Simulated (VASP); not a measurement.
Here is the system:

```
GeSi62
1.0
   10.93707     0.00000     0.00000
    0.00000    10.93707     0.00000
    0.00000     0.00000    10.93707
Si Ge
62 1
Direct
  0.50000   0.00000   0.00000
  0.62500   0.12500   0.12500
  0.75000   0.25000   0.00000
  0.87500   0.37500   0.12500
  0.75000   0.00000   0.25000
  0.87500   0.12500   0.37500
  0.00000   0.00000   0.00000
  0.12500   0.12500   0.12500
  0.25000   0.25000   0.00000
  0.37500   0.37500   0.12500
  0.50000   0.50000   0.00000
  0.62500   0.62500   0.12500
  0.75000   0.75000   0.00000
  0.87500   0.87500   0.12500
  0.25000   0.00000   0.25000
  0.37500   0.12500   0.37500
  0.50335   0.24564   0.24807
  0.75266   0.49961   0.24546
  0.87500   0.62500   0.37500
  0.50000   0.00000   0.50000
  0.62500   0.12500   0.62500
  0.74553   0.24629   0.50262
  0.87500   0.37500   0.62500
  0.75000   0.00000   0.75000
  0.87500   0.12500   0.87500
  0.00000   0.50000   0.00000
  0.12500   0.62500   0.12500
  0.25000   0.75000   0.00000
  0.37500   0.87500   0.12500
  0.00000   0.25000   0.25000
  0.12500   0.37500   0.37500
  0.25000   0.50000   0.25000
  0.37500   0.62500   0.37500
  0.50000   0.75000   0.25000
  0.62500   0.87500   0.37500
  0.00000   0.00000   0.50000
  0.12500   0.12500   0.62500
  0.25000   0.25000   0.50000
  0.37500   0.37500   0.62500
  0.62500   0.62500   0.62500
  0.75000   0.75000   0.50000
  0.87500   0.87500   0.62500
  0.25000   0.00000   0.75000
  0.37500   0.12500   0.87500
  0.50000   0.25000   0.75000
  0.62500   0.37500   0.87500
  0.75000   0.50000   0.75000
  0.87500   0.62500   0.87500
  0.00000   0.75000   0.25000
  0.12500   0.87500   0.37500
  0.00000   0.50000   0.50000
  0.12500   0.62500   0.62500
  0.25000   0.75000   0.50000
  0.37500   0.87500   0.62500
  0.00000   0.25000   0.75000
  0.12500   0.37500   0.87500
  0.25000   0.50000   0.75000
  0.37500   0.62500   0.87500
  0.50000   0.75000   0.75000
  0.62500   0.87500   0.87500
  0.00000   0.75000   0.75000
  0.12500   0.87500   0.87500
  0.49801   0.50187   0.49773
```
Cell charge -1.

All values below come from PBE GGA, VASP's PBE PAW potentials (set 64) (plane waves; VASP 6.6.1). Settings: PREC = Normal, LREAL = Auto, ISYM = 0, NELECT = 253.0, EDIFF = 1E-5, 400 eV cut-off, 1×1×1 Γ-centred mesh, Gaussian smearing of 0.050 eV, potentials Si Ge. Starting moments (MAGMOM): 63*0.0159. The cell's moment is fixed (NUPDOWN = 1).

The cell is charged, with a uniform compensating background. The supercell is sampled at Γ alone, which is coarse: total energies, pressure and levels can be off, energies of defects by several tenths of an eV. The relaxed positions around the vacancy can also depend on the mesh, and the smearing spreads the unpaired electron over two close levels, which can weaken a Jahn–Teller distortion.

Question: The ions are relaxed. Predict the relaxed structure.

Answer: 
```
GeSi62
1.0
   10.93707     0.00000     0.00000
    0.00000    10.93707     0.00000
    0.00000     0.00000    10.93707
Si Ge
62 1
Direct
  0.49966   0.00051   0.00066
  0.62452   0.12724   0.12727
  0.74905   0.25083   0.00078
  0.87293   0.37544   0.12700
  0.74909   0.00080   0.25080
  0.87250   0.12743   0.37548
  0.99974   0.00006   0.00021
  0.12503   0.12574   0.12568
  0.25032   0.25033   0.00020
  0.37625   0.37448   0.12718
  0.49998   0.49980   0.00089
  0.62528   0.62387   0.12684
  0.74943   0.74969   0.00013
  0.87410   0.87481   0.12567
  0.25021   0.00015   0.25027
  0.37603   0.12690   0.37460
  0.50236   0.25375   0.25413
  0.74647   0.49790   0.25343
  0.87309   0.62380   0.37458
  0.49996   0.00070   0.49990
  0.62515   0.12690   0.62392
  0.74558   0.25389   0.49764
  0.87279   0.37451   0.62368
  0.74958   0.00010   0.74961
  0.87413   0.12563   0.87484
  0.99937   0.50025   0.00049
  0.12482   0.62511   0.12515
  0.25014   0.74984   0.99958
  0.37494   0.87506   0.12517
  0.99917   0.25079   0.25077
  0.12487   0.37514   0.37514
  0.24955   0.49992   0.24976
  0.37568   0.62423   0.37174
  0.49997   0.75030   0.24985
  0.62482   0.87502   0.37515
  0.99922   0.00058   0.50014
  0.12477   0.12515   0.62500
  0.24943   0.24972   0.49999
  0.37558   0.37177   0.62423
  0.62816   0.62427   0.62418
  0.75017   0.75029   0.49998
  0.87477   0.87510   0.62496
  0.25004   0.99958   0.74987
  0.37494   0.12517   0.87514
  0.49997   0.24979   0.75040
  0.62480   0.37521   0.87499
  0.75021   0.49994   0.75029
  0.87476   0.62505   0.87508
  0.99964   0.74975   0.25040
  0.12520   0.87480   0.37552
  0.99909   0.49983   0.49988
  0.12573   0.62451   0.62467
  0.25098   0.74887   0.49925
  0.37532   0.87406   0.62465
  0.99965   0.25036   0.74965
  0.12521   0.37567   0.87470
  0.25110   0.49913   0.74888
  0.37535   0.62448   0.87422
  0.50067   0.74877   0.74900
  0.62434   0.87479   0.87468
  0.00023   0.74985   0.74982
  0.12504   0.87486   0.87489
  0.51362   0.48612   0.48624
```
Cell charge -1. The cell ends with 1.00 μB, on the first 30 sites 0.00 -0.01 0.00 0.00 0.00 -0.01 0.00 0.00 0.01 0.01 0.00 0.01 0.01 0.00 0.01 0.01 0.11 0.13 0.01 0.00 0.01 0.11 0.01 0.01 0.00 0.00 0.00 0.00 0.00 0.00 μB.

Question: How much energy does the relaxation gain?

Answer: The energy (σ→0) changes by -3.2 meV/atom, in 21 ionic steps.

The cell is a supercell with a defect, built from Si (diamond): Ge_Si-vac_Si, charge -1.
